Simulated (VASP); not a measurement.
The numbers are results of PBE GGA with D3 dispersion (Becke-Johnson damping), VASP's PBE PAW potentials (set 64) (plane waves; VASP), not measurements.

VASP ran on this input.

**POSCAR**
```
In
1
   -1.6158629782     1.6158629782     2.4881908310
    1.6158629782    -1.6158629782     2.4881908310
    1.6158629782     1.6158629782    -2.4881908310
In
1
Direct
  0.0000000000   0.0000000000   0.0000000000
```

### INCAR
```
ALGO  =  Normal
EDIFF  =  1E-7
ENCUT  =  520
GGA  =  PE
ICHARG  =  11
ISMEAR  =  0
IVDW  =  12
LASPH  =  .True.
LCHARG  =  .False.
LMAXMIX  =  4
LORBIT  =  11
LREAL  =  .False.
LWAVE  =  .False.
NELM  =  100
PREC  =  Accurate
SIGMA  =  0.05
SYSTEM  =  In
```

### KPOINTS
```
k-points along high-symmetry lines
10
Line-mode
Reciprocal
  0.000000   0.000000   0.000000 ! GAMMA
 -0.000000   0.000000   0.500000 ! X

 -0.000000   0.000000   0.500000 ! X
  0.250000   0.250000   0.250000 ! P

  0.250000   0.250000   0.250000 ! P
  0.000000   0.500000  -0.000000 ! N

  0.000000   0.500000  -0.000000 ! N
  0.000000   0.000000   0.000000 ! GAMMA

  0.000000   0.000000   0.000000 ! GAMMA
  0.500000   0.500000  -0.500000 ! M

  0.500000   0.500000  -0.500000 ! M
  0.357770   0.642230  -0.357770 ! S

 -0.357770   0.357770   0.357770 ! S_0
  0.000000   0.000000   0.000000 ! GAMMA

 -0.000000   0.000000   0.500000 ! X
 -0.215539   0.215539   0.500000 ! R

  0.500000   0.500000  -0.215539 ! G
  0.500000   0.500000  -0.500000 ! M
```

POTCAR, in this order: In_d (PBE.64 set). Program: vasp_std. Read from the step before: CHGCAR.

Output of the run:

### OUTCAR
```
 ion  position               nearest neighbor table
   1  0.000  0.000  0.000-
  LATTYP: Found a body centered tetragonal cell.
 ALAT       =     3.2317259564
 C/A-ratio  =     1.5398526141
 Subroutine PRICEL returns:
 Original cell was already a primitive cell.
 Subroutine GETGRP returns: Found 16 space group operations
The static configuration has the point symmetry D_4h.
The dynamic configuration has the point symmetry D_4h.
 Subroutine INISYM returns: Found 16 space group operations
   k-points           NKPTS =     90   k-points in BZ     NKDIM =     90   number of bands    NBANDS=     10
   number of dos      NEDOS =    301   number of ions     NIONS =      1
   total plane-waves  NPLWV =  21952
   dimension x,y,z NGX =    28 NGY =   28 NGZ =   28
   dimension x,y,z NGXF=    56 NGYF=   56 NGZF=   56
   ions per type =               1
   PREC   = accura    normal or accurate (medium, high low for compatibility)
   ISTART =      0    job   : 0-new  1-cont  2-samecut
   ICHARG =     11    charge: 1-file 2-atom 10-const
   ISPIN  =      1    spin polarized calculation?
   LNONCOLLINEAR =      F non collinear calculations
   LSORBIT =      F    spin-orbit coupling
   INIWAV =      1    electr: 0-lowe 1-rand  2-diag
   ENCUT  =  520.0 eV  38.22 Ry    6.18 a.u.   6.28  6.28  6.28*2*pi/ulx,y,z
   NELM   =    100;   NELMIN=  2; NELMDL= -5     # of ELM steps
   EDIFF  = 0.1E-06   stopping-criterion for ELM
   LREAL  =      F    real-space projection
   NLSPLINE    = F    spline interpolate recip. space projectors
   LMAXMIX     =    4 max onsite mixed and CHGCAR
   VOSKOWN=      0    Vosko Wilk Nusair interpolation
   EDIFFG = 0.1E-05   stopping-criterion for IOM
   NSW    =      0    number of steps for IOM
   NBLOCK =      1;   KBLOCK =      1    inner block; outer block
   IBRION =     -1    ionic relax: 0-MD 1-quasi-New 2-CG
   NFREE  =      0    steps in history (QN), initial steepest desc. (CG)
   ISIF   =      2    stress and relaxation
   ISYM   =      2    0-nonsym 1-usesym 2-fastsym
   TEIN   =    0.0    initial temperature
   TEBEG  =    0.0;   TEEND  =   0.0 temperature during run
   SMASS  =  -3.00    Nose mass-parameter (am)
   PSTRESS=    0.0 pullay stress
   NELECT =      13.0000    total number of electrons
   EFERMI =   0.00;   METHOD = LEGACY
   ISMEAR =     0;   SIGMA  =   0.05  broadening in eV -4-tet -1-fermi 0-gaus
   IALGO  =     38    algorithm
   LDIAG  =      T    sub-space diagonalisation (order eigenvalues)
   IMIX   =      4    mixing-type and parameters
     AMIX     =   0.40;   BMIX     =  1.00
     AMIX_MAG =   1.60;   BMIX_MAG =  1.00
     AMIN     =   0.10
   GGA     = PE    functional components
   VOSKOWN =     0    Vosko Wilk Nusair interpolation
   LHFCALC =     F    Hartree Fock is set to
   LHFONE  =     F    Hartree Fock one center treatment
   AEXX    =    0.0000 exact exchange contribution
   IVDW    =    12    specifies the selected vdW correction
   LEPSILON=     F    determine dielectric tensor
   LRPA    =     F    only Hartree local field effects (RPA)
  energy-cutoff  :      520.00
  volume of cell :       25.99
      direct lattice vectors                 reciprocal lattice vectors
    -1.615862978  1.615862978  2.488190831     0.000000000  0.309432178  0.200949217
     1.615862978 -1.615862978  2.488190831     0.309432178  0.000000000  0.200949217
     1.615862978  1.615862978 -2.488190831     0.309432178  0.309432178  0.000000000
 k-point     1 :   0.0000 0.0000 0.0000  plane waves:     717
 k-point     2 :   0.0000 0.0000 0.0556  plane waves:     707
 k-point     3 :   0.0000 0.0000 0.1111  plane waves:     699
 k-point     4 :   0.0000 0.0000 0.1667  plane waves:     709
 k-point     5 :   0.0000 0.0000 0.2222  plane waves:     707
 k-point     6 :   0.0000 0.0000 0.2778  plane waves:     698
 k-point     7 :   0.0000 0.0000 0.3333  plane waves:     710
 k-point     8 :   0.0000 0.0000 0.3889  plane waves:     710
 k-point     9 :   0.0000 0.0000 0.4444  plane waves:     708
 k-point    10 :   0.0000 0.0000 0.5000  plane waves:     700
...
```

File OSZICAR:
```
       N       E                     dE             d eps       ncg     rms          rms(c)
DAV:   1     0.713974609786E+02    0.71397E+02   -0.65798E+03  1804   0.165E+03
DAV:   2     0.816945262060E+00   -0.70581E+02   -0.69508E+02  1828   0.282E+02
DAV:   3    -0.182882335403E+01   -0.26458E+01   -0.26372E+01  2114   0.652E+01
DAV:   4    -0.188654564521E+01   -0.57722E-01   -0.57703E-01  2360   0.951E+00
DAV:   5    -0.188858362328E+01   -0.20380E-02   -0.20379E-02  2256   0.141E+00
DAV:   6    -0.188869645401E+01   -0.11283E-03   -0.11283E-03  2552   0.262E-01
DAV:   7    -0.188869765017E+01   -0.11962E-05   -0.11966E-05  2256   0.257E-02
DAV:   8    -0.188869766206E+01   -0.11882E-07   -0.11552E-07  1866   0.307E-03
   1 F= -.22292054E+01 E0= -.22288350E+01  d E =-.740828E-03
```

### OUTCAR
```
 val. band max:        6.6029999300   @ k =   0.0000   0.3889   0.0000

 cond. band min:       6.6115905701   @ k =   0.5000   0.5000  -0.2788



 k-point     1 :       0.0000    0.0000    0.0000
  band No.  band energies     occupation
      1      -7.1262      2.00000
      2      -7.0021      2.00000
      3      -7.0021      2.00000
      4      -6.9362      2.00000
      5      -6.8108      2.00000
      6      -1.9912      2.00000
      7      18.2029      0.00000
      8      18.2029      0.00000
      9      18.3960      0.00000
     10      19.2119      0.00000

 k-point     2 :       0.0000    0.0000    0.0556
  band No.  band energies     occupation
      1      -7.1121      2.00000
      2      -7.0096      2.00000
      3      -6.9944      2.00000
      4      -6.9321      2.00000
      5      -6.8169      2.00000
      6      -1.8957      2.00000
      7      17.5613      0.00000
      8      17.7639      0.00000
      9      17.8365      0.00000
     10      18.7529      0.00000

 k-point     3 :       0.0000    0.0000    0.1111
  band No.  band energies     occupation
      1      -7.0712      2.00000
      2      -7.0311      2.00000
      3      -6.9719      2.00000
      4      -6.9232      2.00000
      5      -6.8329      2.00000
      6      -1.6075      2.00000
      7      16.3491      0.00000
      8      16.5815      0.00000
      9      17.0096      0.00000
     10      17.9323      0.00000

 k-point     4 :       0.0000    0.0000    0.1667
  band No.  band energies     occupation
      1      -7.0640      2.00000
      2      -7.0072      2.00000
      3      -6.9367      2.00000
      4      -6.9262      2.00000
      5      -6.8443      2.00000
      6      -1.1237      2.00000
      7      15.0979      0.00000
      8      15.3740      0.00000
      9      16.0317      0.00000
     10      17.1395      0.00000

 k-point     5 :       0.0000    0.0000    0.2222
  band No.  band energies     occupation
...
```

The density is held fixed in this step, so its total energy and stress have no physical meaning. Unless said otherwise, spin-orbit coupling is left out, though it shifts the bands of the heavy elements here.

The crystal is In in the bct structure. It was relaxed first. It is a metal: the "val. band max" and "cond. band min" in the log are only the highest filled and lowest empty levels among the k-points of the path, and the small difference between them is no band gap.
